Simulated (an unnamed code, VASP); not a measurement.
## NaGeF3: VASP beside the unnamed code

Aim: how closely do two programs agree when they are given the same cell, functional and k mesh? The cell is generated by rule, not measured, and may not be a known phase. The cell is taken from a series of runs on this material, whose earlier steps may have relaxed, scaled, displaced or heated it; both programs get it as it stands.

Method: plane waves, with VASP 6.6.1 beside it; PBEsol, in the unnamed code.

The structure was built from a prototype and need not be the compound's stable phase.

### 1. Set-up

It takes space group Amm2 (No. 38, orthorhombic). The conventional cell has a = 4.282 Å, b = 8.001 Å, c = 4.855 Å, α = 90.00°, β = 90.00°, γ = 90.00°. Na has 6 F at 2.28 to 2.68 Å nearest. Nearest to Ge lie 4 F at 1.86 to 2.15 Å. F has 1 Ge at 1.86 Å and 2 Na at 2.68 Å nearest. Nearest to F lie 2 Ge at 2.15 Å and 2 Na at 2.28 to 2.57 Å. Farther neighbours and most contacts between anions are not listed.

### 2. VASP: zone-centre phonons, PBEsol

Second derivatives magnify differences that forces hide, and they need a tight electronic threshold.

Lines of VASP's logs that name or quote its potential files are left out.

Input file INCAR:

```
SYSTEM = NaGeF3
PREC = Accurate
ENCUT = 600
EDIFF = 1E-08
NELM = 120
ISMEAR = 0
SIGMA = 0.01
LREAL = .FALSE.
ALGO = Normal
GGA = PS
NBANDS = 27
LORBIT = 11
LWAVE = .FALSE.
LCHARG = .FALSE.
ISIF = 2
IBRION = 8
LEPSILON = .TRUE.
LASPH = .TRUE.
GGA_COMPAT = .FALSE.
EFERMI = MIDGAP
KPAR = 2
```

Input file POSCAR:

```
NaGeF3
1.0
    4.2816192622      0.0000000000      0.0000000000
    0.0000000000      4.0004065940      2.4274421373
    0.0000000000     -4.0004065940      2.4274421373
Na Ge F
1 1 3
Direct
    0.0000000000      0.9760914116      0.9760914116
    0.5000000000      0.4775914716      0.4775914716
    0.5000000000      0.6069330352      0.9170283268
    0.5000000000      0.9170283268      0.6069330352
    0.0000000000      0.5056289561      0.5056289561
```

Input file KPOINTS:

```
Automatic mesh
0
Gamma
6 6 6
0 0 0
```

Potentials, in the order of the species: Na_pv, Ge_d and F (PBE family, release 64).

Started as:

```sh
> mpirun -np 2 vasp_std
```

Numbers of over 12 decimals in the logs are rounded to 6 here.

Output:

```text
[banner, memory and clock lines left out]
running    2 mpi-ranks, on    1 nodes
 distrk:  each k-point on    1 cores,    2 groups
 distr:  one band on    1 cores,    1 groups

 POSCAR found type information on POSCAR NaGeF
 POSCAR found :  3 types and       5 ions
|                                                                             |
|               ----> ADVICE to this user running VASP <----                  |
|                                                                             |
|     You enforced a specific xc type in the INCAR file but a different       |
|     [... a line on the potential file left out ...]
|     I HOPE YOU KNOW WHAT YOU ARE DOING!                                     |
|                                                                             |

 LDA part: xc-table for (Slater+PW92), standard interpolation
 POSCAR, INCAR and KPOINTS ok, starting setup
 FFT: planning ... GRIDC
 FFT: planning ... GRID_SOFT
 FFT: planning ... GRID
 WAVECAR not read
 entering main loop
       N       E                     dE             d eps       ncg     rms          rms(c)
DAV:   1     0.527431606917E+03    0.52743E+03   -0.23005E+04  3370   0.314E+03
DAV:   2     0.512948569021E+02   -0.47614E+03   -0.45536E+03  3240   0.824E+02
DAV:   3    -0.214061106941E+02   -0.72701E+02   -0.72191E+02  3000   0.213E+02
DAV:   4    -0.253531164969E+02   -0.39470E+01   -0.39376E+01  3416   0.567E+01
DAV:   5    -0.254412589644E+02   -0.88142E-01   -0.88123E-01  3150   0.842E+00    0.821E+00
DAV:   6    -0.235796953094E+02    0.18616E+01   -0.71914E+00  4271   0.365E+01    0.329E+00
DAV:   7    -0.235461779743E+02    0.33517E-01   -0.36579E-01  3090   0.485E+00    0.184E+00
DAV:   8    -0.235305167371E+02    0.15661E-01   -0.76409E-02  3832   0.537E+00    0.288E-01
DAV:   9    -0.235326960911E+02   -0.21794E-02   -0.17852E-02  3864   0.226E+00    0.141E-01
DAV:  10    -0.235347156242E+02   -0.20195E-02   -0.43222E-03  3645   0.603E-01    0.540E-02
DAV:  11    -0.235348550507E+02   -0.13943E-03   -0.29609E-04  3659   0.294E-01    0.182E-02
DAV:  12    -0.235349066172E+02   -0.51567E-04   -0.99728E-05  3783   0.144E-01    0.135E-02
DAV:  13    -0.235349147998E+02   -0.81826E-05   -0.23421E-05  3249   0.555E-02    0.409E-03
DAV:  14    -0.235349162758E+02   -0.14760E-05   -0.41205E-06  2952   0.210E-02    0.224E-03
DAV:  15    -0.235349164503E+02   -0.17449E-06   -0.78125E-07  3816   0.123E-02    0.124E-03
DAV:  16    -0.235349164403E+02    0.10047E-07   -0.15208E-07  3395   0.476E-03    0.332E-04
DAV:  17    -0.235349164562E+02   -0.15943E-07   -0.37890E-08  2942   0.198E-03    0.194E-04
DAV:  18    -0.235349164666E+02   -0.10413E-07   -0.42659E-09  1762   0.113E-03    0.521E-05
DAV:  19    -0.235349164670E+02   -0.34197E-09   -0.14885E-09  1611   0.456E-04
   1 F= -.23534916E+02 E0= -.23534916E+02  d E =0.000000E+00
 Linear response reoptimize wavefunctions to high precision
DAV:   1    -0.235349164666E+02    0.36744E-09   -0.33535E-10  1635   0.274E-04
DAV:   2    -0.235349164666E+02    0.25466E-10   -0.10443E-10  1578   0.102E-04
 Linear response G [H, r] |phi>, progress :
  Direction:   1
       N       E                     dE             d eps       ncg     rms
RMM:   1    -0.900828627601E+02   -0.90083E+02    0.12467E+03  3171   0.634E+02
RMM:   2    -0.119033760165E+03   -0.28951E+02   -0.71032E+01  5343   0.610E+01
RMM:   3    -0.119209584445E+03   -0.17582E+00   -0.67170E+00  5802   0.183E+01
RMM:   4    -0.119211777018E+03   -0.21926E-02   -0.63081E-01  5876   0.494E+00
RMM:   5    -0.119218694692E+03   -0.69177E-02   -0.13448E-01  6001   0.159E+00
RMM:   6    -0.119218578460E+03    0.11623E-03   -0.11633E-02  5923   0.491E-01
RMM:   7    -0.119218778516E+03   -0.20006E-03   -0.33681E-03  6005   0.170E-01
RMM:   8    -0.119218749082E+03    0.29434E-04   -0.13410E-04  5997   0.538E-02
RMM:   9    -0.119218763047E+03   -0.13966E-04   -0.89141E-05  6023   0.202E-02
RMM:  10    -0.119218757207E+03    0.58405E-05    0.96178E-07  5958   0.797E-03
RMM:  11    -0.119218758592E+03   -0.13849E-05   -0.42947E-07  5772   0.368E-03
RMM:  12    -0.119218758374E+03    0.21735E-06    0.45029E-06  5098   0.187E-03
RMM:  13    -0.119218758187E+03    0.18762E-06    0.72842E-07  4287   0.112E-03
RMM:  14    -0.119218758562E+03   -0.37543E-06   -0.14325E-05  3621   0.814E-04
RMM:  15    -0.119218758358E+03    0.20441E-06   -0.57013E-06  3352   0.663E-04
RMM:  16    -0.119218758444E+03   -0.86494E-07   -0.68467E-06  3225   0.592E-04
RMM:  17    -0.119218758386E+03    0.57954E-07   -0.36195E-06  3189   0.558E-04
RMM:  18    -0.119218758448E+03   -0.61949E-07   -0.10596E-06  3167   0.540E-04
RMM:  19    -0.119218758347E+03    0.10072E-06   -0.99967E-06  3168   0.536E-04
RMM:  20    -0.119218758353E+03   -0.53202E-08    0.67960E-06  3128   0.530E-04
 Linear response G [H, r] |phi>, progress :
  Direction:   2
[...]
RMM:  17    -0.196264344066E+00   -0.21556E-07   -0.14208E-07  6153   0.456E-05    0.514E-07
RMM:  18    -0.196264352248E+00   -0.81825E-08   -0.76334E-08  5695   0.335E-05    0.277E-07
 first order change of Fermi-energy   0.32556E+01
 force on displaced ion       2 direction 3 :   0.000   0.000 -19.841
 Born effective charge ion    2 direction 3 :   0.000   0.000   2.173
 Linear response progress:
  Degree of freedom:   7/ 12
[...]
RMM:  14    -0.538232983864E+00    0.11594E-07   -0.34604E-09  8835   0.215E-05    0.826E-07
RMM:  15    -0.538232991196E+00   -0.73322E-08   -0.40184E-09  8913   0.160E-05    0.294E-07
 first order change of Fermi-energy   0.46213E+00
 force on displaced ion       3 direction 2 :   0.000  -8.059   4.788
 Born effective charge ion    3 direction 2 :   0.000  -1.350   0.548
 Linear response progress:
  Degree of freedom:   9/ 12
       N       E                     dE             d eps       ncg     rms          rms(c)
RMM:   1    -0.545227376133E+00   -0.54523E+00    0.61907E-01  8911   0.492E+00
RMM:   2    -0.535471743813E+00    0.97556E-02   -0.32211E-02  7493   0.159E+00    0.148E-01
RMM:   3    -0.536825386732E+00   -0.13536E-02   -0.38658E-03  8509   0.428E-01    0.845E-02
RMM:   4    -0.538137818030E+00   -0.13124E-02   -0.55527E-04  8391   0.147E-01    0.157E-02
RMM:   5    -0.538296688060E+00   -0.15887E-03   -0.51429E-05  9164   0.479E-02    0.738E-03
RMM:   6    -0.538272394488E+00    0.24294E-04   -0.84601E-06  8236   0.190E-02    0.251E-03
RMM:   7    -0.538259379854E+00    0.13015E-04   -0.23992E-07  8234   0.637E-03    0.836E-04
RMM:   8    -0.538260645497E+00   -0.12656E-05   -0.83359E-08  9198   0.234E-03    0.455E-04
RMM:   9    -0.538262273773E+00   -0.16283E-05   -0.45807E-08  8078   0.846E-04    0.106E-04
RMM:  10    -0.538262954954E+00   -0.68118E-06   -0.19177E-08  8609   0.374E-04    0.390E-05
RMM:  11    -0.538262511229E+00    0.44372E-06    0.90102E-09  8775   0.171E-04    0.153E-05
RMM:  12    -0.538262548807E+00   -0.37578E-07   -0.56852E-10  9131   0.719E-05    0.507E-06
RMM:  13    -0.538262539800E+00    0.90072E-08   -0.71986E-10  8535   0.409E-05    0.251E-06
 first order change of Fermi-energy  -0.81587E+00
 force on displaced ion       3 direction 3 :   0.000   4.783  -6.992
 Born effective charge ion    3 direction 3 :   0.000   0.740  -1.403
 Linear response progress:
  Degree of freedom:  10/ 12
       N       E                     dE             d eps       ncg     rms          rms(c)
RMM:   1    -0.541287587755E+00   -0.54129E+00    0.78937E-01  7573   0.405E+00
RMM:   2    -0.535653152001E+00    0.56344E-02   -0.16403E-02  6458   0.100E+00    0.117E-01
RMM:   3    -0.537022390341E+00   -0.13692E-02   -0.21288E-03  7148   0.304E-01    0.646E-02
RMM:   4    -0.538585768315E+00   -0.15634E-02   -0.28661E-04  6716   0.110E-01    0.114E-02
RMM:   5    -0.538713969100E+00   -0.12820E-03   -0.37989E-05  7640   0.374E-02    0.511E-03
RMM:   6    -0.538627527159E+00    0.86442E-04   -0.53470E-06  6859   0.128E-02    0.952E-04
RMM:   7    -0.538652286306E+00   -0.24759E-04   -0.43463E-07  7584   0.389E-03    0.593E-04
RMM:   8    -0.538645391103E+00    0.68952E-05   -0.47893E-08  7386   0.108E-03    0.963E-05
RMM:   9    -0.538644524232E+00    0.86687E-06    0.12312E-09  7427   0.299E-04    0.447E-05
RMM:  10    -0.538644515735E+00    0.84974E-08    0.32360E-09  7559   0.114E-04    0.184E-05
 first order change of Fermi-energy  -0.54780E-03
 force on displaced ion       5 direction 1 :   0.399   0.000  -0.005
 Born effective charge ion    5 direction 1 :  -3.480   0.000  -0.001
 Linear response progress:
  Degree of freedom:  11/ 12
       N       E                     dE             d eps       ncg     rms          rms(c)
RMM:   1    -0.541049007962E+00   -0.54105E+00    0.54150E-01  8335   0.370E+00
RMM:   2    -0.536428533954E+00    0.46205E-02   -0.12119E-02  8154   0.688E-01    0.761E-02
RMM:   3    -0.537546261827E+00   -0.11177E-02   -0.11474E-03  8225   0.192E-01    0.431E-02
RMM:   4    -0.538844343385E+00   -0.12981E-02   -0.18985E-04  7793   0.704E-02    0.988E-03
RMM:   5    -0.539026431136E+00   -0.18209E-03   -0.17698E-05  8748   0.248E-02    0.417E-03
RMM:   6    -0.538906638851E+00    0.11979E-03   -0.20487E-06  8171   0.864E-03    0.866E-04
RMM:   7    -0.538945599408E+00   -0.38961E-04   -0.31669E-07  8367   0.344E-03    0.665E-04
RMM:   8    -0.538923054317E+00    0.22545E-04   -0.43159E-08  8153   0.136E-03    0.139E-04
RMM:   9    -0.538925817622E+00   -0.27633E-05   -0.79970E-10  8619   0.441E-04    0.344E-05
RMM:  10    -0.538926253778E+00   -0.43616E-06    0.76811E-10  8844   0.165E-04    0.125E-05
RMM:  11    -0.538926430318E+00   -0.17654E-06   -0.15292E-10  8988   0.550E-05    0.807E-06
RMM:  12    -0.538926408192E+00    0.22127E-07    0.13008E-10  8404   0.331E-05    0.188E-06
RMM:  13    -0.538926420763E+00   -0.12571E-07   -0.14413E-09  8677   0.204E-05    0.842E-07
RMM:  14    -0.538926417935E+00    0.28284E-08    0.15345E-09  7855   0.157E-05    0.269E-07
 first order change of Fermi-energy  -0.55563E-04
 force on displaced ion       5 direction 2 :   0.000  -0.988  -0.000
 Born effective charge ion    5 direction 2 :   0.000  -0.429  -0.000
 Linear response progress:
  Degree of freedom:  12/ 12
       N       E                     dE             d eps       ncg     rms          rms(c)
RMM:   1    -0.548313293986E+00   -0.54831E+00    0.56955E-01  5505   0.377E+00
RMM:   2    -0.537061824593E+00    0.11251E-01   -0.20112E-02  5332   0.948E-01    0.829E-02
RMM:   3    -0.538263052836E+00   -0.12012E-02   -0.15240E-03  5327   0.222E-01    0.459E-02
RMM:   4    -0.539501580866E+00   -0.12385E-02   -0.25396E-04  5263   0.851E-02    0.140E-02
RMM:   5    -0.539808130319E+00   -0.30655E-03   -0.31594E-05  5728   0.318E-02    0.612E-03
RMM:   6    -0.539740213793E+00    0.67917E-04   -0.24012E-06  5293   0.101E-02    0.159E-03
RMM:   7    -0.539738240855E+00    0.19729E-05   -0.33634E-07  5616   0.402E-03    0.604E-04
RMM:   8    -0.539728185885E+00    0.10055E-04   -0.72335E-08  5421   0.153E-03    0.101E-04
RMM:   9    -0.539731243148E+00   -0.30573E-05   -0.14105E-08  5657   0.638E-04    0.428E-05
RMM:  10    -0.539730922500E+00    0.32065E-06   -0.25273E-09  5625   0.193E-04    0.165E-05
RMM:  11    -0.539731421487E+00   -0.49899E-06   -0.94135E-10  5729   0.776E-05    0.482E-06
RMM:  12    -0.539731297867E+00    0.12362E-06    0.65903E-09  5592   0.310E-05    0.191E-06
RMM:  13    -0.539731351704E+00   -0.53837E-07    0.21575E-09  5642   0.186E-05    0.625E-07
RMM:  14    -0.539731336582E+00    0.15122E-07    0.28051E-09  5216   0.143E-05    0.203E-07
RMM:  15    -0.539731338960E+00   -0.23782E-08    0.55351E-09  4047   0.128E-05    0.679E-08
 first order change of Fermi-energy  -0.14737E+01
 force on displaced ion       5 direction 3 :   0.000   0.000  -2.747
 Born effective charge ion    5 direction 3 :   0.000   0.000  -0.626
 Born effective charges drift removed
 Linear response finished
```

Hardware: 2 MPI ranks of Intel Xeon 6975P-C (Granite Rapids), shared host.

[end of part 1 of 3]

[Lines on the potential files, build, host, timing and source positions are cut from VASP's logs without a mark.]

[Logs are printed without paths, hosts, clocks, repeated set-up lines and the standing remarks that a program may print on its own settings, such as how far it seeks lower states.]

[Hosts, paths, dates, database ids (printed as entryN), source tags and the programs' standing remarks are cut or masked in the printed files.]

[VASP runs that did not converge can be left out without a line of their own.]
